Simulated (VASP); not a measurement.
Method: PBE GGA with D4 dispersion, VASP's PBE PAW potentials (set 64) (plane waves; VASP 6.6.1).

VASP ran on this input.

**POSCAR**
```
MgSe
1
    0.0000000000     2.6919674615     2.6919674615
    2.6919674615     0.0000000000     2.6919674615
    2.6919674615     2.6919674615     0.0000000000
Mg Se
1 1
Direct
  0.0000000000   0.0000000000   0.0000000000
  0.5000000000   0.5000000000   0.5000000000
```

INCAR:
```
ALGO  =  Normal
EDIFF  =  1E-7
ENCUT  =  520
GGA  =  PE
ISIF  =  2
ISMEAR  =  0
IVDW  =  13
LASPH  =  T
LCHARG  =  F
LMAXMIX  =  4
LREAL  =  F
LWAVE  =  F
NELM  =  100
PREC  =  Accurate
SIGMA  =  0.05
SYSTEM  =  MgSe
```

**KPOINTS**
```
Automatic mesh
0
Gamma
8 8 8
0 0 0
```

POTCAR, in this order: Mg Se (PBE.64 set). Program: vasp_std.

Output of the run:

File OSZICAR:
```
       N       E                     dE             d eps       ncg     rms          rms(c)
DAV:   1     0.269605659632E+02    0.26961E+02   -0.36264E+03   464   0.811E+02
DAV:   2    -0.661017080053E+01   -0.33571E+02   -0.32432E+02   608   0.104E+02
DAV:   3    -0.773591189732E+01   -0.11257E+01   -0.11257E+01   576   0.264E+01
DAV:   4    -0.773939877320E+01   -0.34869E-02   -0.34869E-02   688   0.167E+00
DAV:   5    -0.773940328143E+01   -0.45082E-05   -0.45082E-05   624   0.467E-02    0.305E+00
DAV:   6    -0.749522855495E+01    0.24417E+00   -0.49851E-01   504   0.338E+00    0.197E+00
DAV:   7    -0.745370185976E+01    0.41527E-01   -0.22406E-01   608   0.242E+00    0.957E-01
DAV:   8    -0.745354197304E+01    0.15989E-03   -0.83159E-03   512   0.679E-01    0.202E-01
DAV:   9    -0.745351927741E+01    0.22696E-04   -0.10052E-04   672   0.808E-02    0.117E-01
DAV:  10    -0.745353986164E+01   -0.20584E-04   -0.12968E-04   584   0.668E-02    0.277E-02
DAV:  11    -0.745353485925E+01    0.50024E-05   -0.20699E-05   536   0.227E-02    0.989E-03
DAV:  12    -0.745353496979E+01   -0.11054E-06   -0.20463E-06   632   0.842E-03    0.205E-03
DAV:  13    -0.745353491132E+01    0.58467E-07   -0.29863E-08   296   0.131E-03
   1 F= -.80854981E+01 E0= -.80854981E+01  d E =-.244610E-15
```

**OUTCAR**
```
------------------------ aborting loop because EDIFF is reached ----------------------------------------
  Edisp (eV):   -0.63196
  FORCE on cell =-STRESS in cart. coord.  units (eV):
  Direction    XX          YY          ZZ          XY          YZ          ZX
  --------------------------------------------------------------------------------------
  Total       0.52856     0.52856     0.52856    -0.00000     0.00000    -0.00000
  in kB      21.70509    21.70509    21.70509    -0.00000     0.00000    -0.00000
  external pressure =       21.71 kB  Pullay stress =        0.00 kB
  volume of cell :       39.02
      direct lattice vectors                 reciprocal lattice vectors
     0.000000000  2.691967461  2.691967461    -0.185737758  0.185737758  0.185737758
     2.691967461  0.000000000  2.691967461     0.185737758 -0.185737758  0.185737758
     2.691967461  2.691967461  0.000000000     0.185737758  0.185737758 -0.185737758
 POSITION                                       TOTAL-FORCE (eV/Angst)
 -----------------------------------------------------------------------------------
      0.00000      0.00000      0.00000        -0.000000      0.000000     -0.000000
      2.69197      2.69197      2.69197         0.000000     -0.000000      0.000000
 -----------------------------------------------------------------------------------
    total drift:                                0.000000      0.000000      0.000000
  FREE ENERGIE OF THE ION-ELECTRON SYSTEM (eV)
  ---------------------------------------------------
  free  energy   TOTEN  =        -8.0854980947 eV

  energy  without entropy=       -8.0854980947  energy(sigma->0) =       -8.08549809
```
(Selected blocks of OUTCAR.)

The compound is MgSe in the rock salt structure. This cell is one point of a volume scan, at 0.97 of the reference volume.
